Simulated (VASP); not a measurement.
These are PBEsol GGA, VASP's PBE PAW potentials (set 64) (plane waves; VASP 6.6.1) values and carry that method's errors.

The input files of a VASP run:

KPOINTS:
```
Automatic mesh
0
Gamma
6 6 6
0 0 0
```

### INCAR
```
# general
SYSTEM  = CuGaSe2
PREC    = Accurate
ENCUT   = 500
LREAL   = F
LASPH   = T

# electronic loop
EDIFF   = 1E-6
NELM    = 100
ALGO    = Normal
LMAXMIX = 4

# smearing
ISMEAR  = 0
SIGMA   = 0.05

# functional
GGA     = PS

# ions
IBRION  = 2
NSW     = 40
ISIF    = 3
EDIFFG  = -0.02
PSTRESS = 50

# output
LWAVE   = F
LCHARG  = F
```

**POSCAR**
```
CuGaSe2
1.0
 -2.7333098176   2.7333098176   5.4240673070
  2.7333098176  -2.7333098176   5.4240673070
  2.7333098176   2.7333098176  -5.4240673070
Ga Cu Se
2 2 4
Cartesian
  0.0000000000   0.0000000000   5.4240673070
  2.7333098176   0.0000000000   2.7120336535
  0.0000000000   0.0000000000   0.0000000000
  0.0000000000   2.7333098176   2.7120336535
  1.4127350618   1.3666549088   6.7800841337
  4.0999647264   1.3205747558  -1.3560168267
  1.3205747558   1.3666549088   1.3560168267
 -1.3666549088   1.4127350618   4.0680504803
```

POTCAR, in this order: Ga_d Cu Se (PBE.64 set). Program: vasp_std.

Q: Estimate the energy per atom (σ→0), pressure, band gap (on the k-mesh).

A: 
| Item | Value |
|---|---|
| energy per atom (σ→0) | -4.282 eV/atom |
| band gap (on the k-mesh) | 0.40 eV |
| pressure | 4.93 GPa |

OSZICAR:
```
...
DAV:   9    -0.342509945902E+02    0.15169E+00   -0.12157E+00  3746   0.194E+01    0.467E-01
DAV:  10    -0.342562707829E+02   -0.52762E-02   -0.67776E-02  4056   0.391E+00    0.308E-01
DAV:  11    -0.342559775861E+02    0.29320E-03   -0.18135E-02  3794   0.241E+00    0.122E-01
DAV:  12    -0.342558824442E+02    0.95142E-04   -0.24304E-03  3888   0.912E-01    0.123E-02
DAV:  13    -0.342559003103E+02   -0.17866E-04   -0.17790E-04  3831   0.162E-01    0.178E-02
DAV:  14    -0.342558980463E+02    0.22640E-05   -0.52131E-05  3576   0.145E-01    0.425E-03
DAV:  15    -0.342558980478E+02   -0.14725E-08   -0.51771E-06  2666   0.387E-02
   1 F= -.29197393E+02 E0= -.29197393E+02  d E =-.291974E+02
```

The compound is CuGaSe2 in the chalcopyrite structure. It was relaxed first under an external pressure of 5 GPa.
